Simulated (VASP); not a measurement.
```xyz
5
Lattice="10.5760 -2.2248 0.0213 10.5760 2.2248 0.0213 10.1003 0.0000 3.8454" Properties=species:S:1:pos:R:3 pbc="T T T"
Bi    12.4528     0.0000     1.5492
Bi    18.7995     0.0000     2.3388
Te    10.1003     0.0000     3.8454
Te     6.6661     0.0000     0.8293
Te    24.5863     0.0000     3.0587
```

Calculation: PW91 GGA, VASP's PBE PAW potentials (set 64) (plane waves; VASP 6.6.1). Run with 520 eV cut-off, 7×7×7 Γ-centred mesh, tetrahedra with Blöchl corrections, potentials Bi_d Te.

The cores are frozen, which limits the accuracy of field gradients. Spin–orbit coupling was left out, though it is strong in bismuth and can change them too. Without a dispersion term in the relaxation, distances and binding between the weakly bound layers, chains or molecules are unreliable, and so is what depends on them.

Problem. Give the principal components of the electric field gradient (V/Å²) and the asymmetry η at each nucleus.

Solution. 
| atom | Vxx | Vyy | Vzz | η |
|---|---|---|---|---|
| Bi1 | -9.6 | -9.6 | 19.3 | 0.00 |
| Bi2 | -9.6 | -9.6 | 19.3 | 0.00 |
| Te3 | -44.9 | -44.9 | 89.8 | 0.00 |
| Te4 | 10.3 | 10.3 | -20.6 | 0.00 |
| Te5 | 10.3 | 10.3 | -20.6 | 0.00 |

The compound is Bi2Te3 in the tetradymite structure. It was relaxed first, which changed the volume by +7 %.
